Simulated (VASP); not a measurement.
A convergence study with VASP on PrS (space group I4mm): a few settings are varied, all else stays as given below, so the limit is that of these other settings. The cell's lengths are 1 % over those of the tabulated start and one atom is moved, so it is off equilibrium.

```
PrS
1.0
    0.00000     2.93263     2.93263
    2.93263     0.00000     2.93263
    2.93263     2.93263     0.00000
Pr S
1 1
Direct
  0.00000   0.00000   0.00000
  0.48967   0.51033   0.51033
```

These are PBEsol GGA, VASP's PBE PAW potentials (set 64) (plane waves; VASP) values and carry that method's errors. The last row used: 550 eV cut-off, 9×9×9 Γ-centred mesh, first-order Methfessel-Paxton smearing of 0.10 eV, potentials Pr_3 S.

The 4f electrons are frozen in the core of the lanthanide potential, so 4f levels, which can set the real gap, and their magnetism are missing.

| setting | E (eV/atom) | pressure (GPa) | electronic steps |
|---|---|---|---|
| ALGO = Normal, EDIFF = 1E-2 | -6.8616 | -5.53 | 8 |
| ALGO = Normal, EDIFF = 1E-3 | -6.8615 | -5.57 | 9 |
| ALGO = Normal, EDIFF = 1E-4 | -6.8615 | -5.51 | 10 |
| ALGO = Normal, EDIFF = 1E-5 | -6.8615 | -5.50 | 11 |
| ALGO = Normal, EDIFF = 1E-6 | -6.8615 | -5.49 | 11 |
| ALGO = Normal, EDIFF = 1E-7 | -6.8615 | -5.51 | 14 |
| ALGO = Normal, EDIFF = 1E-8 | -6.8615 | -5.51 | 15 |
| ALGO = Normal, EDIFF = 1E-9 | -6.8615 | -5.51 | 20 |
| ALGO = Fast, EDIFF = 1E-2 | -6.8607 | -5.35 | 9 |
| ALGO = Fast, EDIFF = 1E-3 | -6.8617 | -5.71 | 11 |
| ALGO = Fast, EDIFF = 1E-4 | -6.8617 | -5.10 | 19 |
| ALGO = Fast, EDIFF = 1E-5 | -6.8615 | -5.49 | 21 |
| ALGO = Fast, EDIFF = 1E-6 | -6.8615 | -5.51 | 23 |
| ALGO = Fast, EDIFF = 1E-7 | -6.8615 | -5.51 | 25 |
| ALGO = Fast, EDIFF = 1E-8 | -6.8615 | -5.51 | 28 |
| ALGO = Fast, EDIFF = 1E-9 | -6.8615 | -5.51 | 35 |
| ALGO = All, EDIFF = 1E-2 | -6.8601 | -5.57 | 10 |
| ALGO = All, EDIFF = 1E-3 | -6.8612 | -5.45 | 12 |
| ALGO = All, EDIFF = 1E-4 | -6.8615 | -5.48 | 15 |
| ALGO = All, EDIFF = 1E-5 | -6.8615 | -5.50 | 18 |
| ALGO = All, EDIFF = 1E-6 | -6.8615 | -5.51 | 22 |
| ALGO = All, EDIFF = 1E-7 | -6.8615 | -5.51 | 27 |
| ALGO = All, EDIFF = 1E-8 | -6.8615 | -5.51 | 30 |
| ALGO = All, EDIFF = 1E-9 | -6.8615 | -5.51 | 32 |

Left out are rungs that failed or repeat a setting and relaxations that didn't move; long series are thinned to 24 rows.

The structure comes from a computed database's PrS entry (space group no. 225); how it stands against other phases isn't given here. The cell was not relaxed at this level, it is distorted from the ideal structure. The electron count is odd and the run is not spin-polarised, which forces a metal.
